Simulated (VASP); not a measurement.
VASP runs on NaSn$_{2}$Pd$_{3}$ (space group P6mm) share one base input (PBEsol GGA, plane waves, VASP's PBE PAW potentials (set 64)) and change the settings named in each case.

**POSCAR**
```
NaSn2Pd3
11.7765280
  0.5000000000   0.0000000000   0.0000000000
 -0.2500000000   0.4330126842   0.0000000000
  0.0000000000   0.0000000000   0.3692911867
Na Sn Pd
1 2 3
Direct
  0.0000000000   0.0000000000   0.1926300000
  0.6666670000   0.3333330000   0.4961500000
  0.3333330000   0.6666670000   0.4961500000
  0.0000000000   0.5000000000   0.9950200000
  0.5000000000   0.0000000000   0.9950200000
  0.5000000000   0.5000000000   0.9950200000
```

### INCAR
```
! general
SYSTEM  = NaSn2Pd3
PREC    = Accurate
ENCUT   = 300
LREAL   = .FALSE.
LASPH   = .TRUE.   ! aspherical one-centre terms

! electronic loop
EDIFF   = 1E-6   ! SCF stop (eV)
NELM    = 100   ! most electronic steps
ALGO    = Normal   ! blocked Davidson
LMAXMIX = 4   ! l cut-off of mixed one-centre charges

! smearing
ISMEAR  = 0   ! Gaussian
SIGMA   = 0.05   ! width (eV)

! functional
GGA     = PS

! ions
ISIF    = 2   ! forces and stress, cell fixed

! output
LWAVE   = .FALSE.
LCHARG  = .FALSE.
```

KPOINTS:
```
Automatic mesh
0
Gamma
5 5 5
0 0 0
```

POTCAR, in this order: Na_pv Sn_d Pd (PBE.64 set). Program: vasp_std.

```tsv
change	E(σ→0) (eV/atom)	pressure (GPa)	largest force (eV/Å)	−TS (eV)
base run	-5.0837	-6.72	0.032	-0.0023
GGA removed, POTCAR Na_pv Sn_d Pd (LDA.64 set)	-5.4161	?	?	-0.0024
GGA_COMPAT = .FALSE., LNONCOLLINEAR = .TRUE., LSORBIT = .TRUE., MAGMOM = 0.0 0.0 0.0 0.0 0.0 0.0 0.0 0.0 0.0 0.0 0.0 0.0 0.0 0.0 0.0 0.0 0.0 0.0, program vasp_ncl	-5.1169	-6.73	0.030	-0.0024
KPOINTS 2×2×2 Γ-centred mesh	-5.1908	-8.75	0.037	-0.0097
```

### Question
Some entries are withheld; supply them.

### Answer

- GGA removed, POTCAR Na_pv Sn_d Pd (LDA.64 set), pressure (GPa): -9.29
- GGA removed, POTCAR Na_pv Sn_d Pd (LDA.64 set), largest force (eV/Å): 0.096

Energies of different potentials or functionals have different zeros.  Unless said otherwise, spin-orbit coupling is left out, though it shifts the bands of the heavy elements here. At 300 eV the pressure can carry a Pulay error.

Left out are runs that ran out of time, are held back, or changed the cell or the kind of run, fixed moments of cells without a moment, rows past the twelfth, gaps on odd meshes, pressures of charged cells and columns that move by less than the noise.

The structure comes from a computed database's NaSn2Pd3 entry (P6mm); how it stands against other phases isn't given here. The cell was not relaxed at this level, its lattice was scaled by up to 2.5 %.
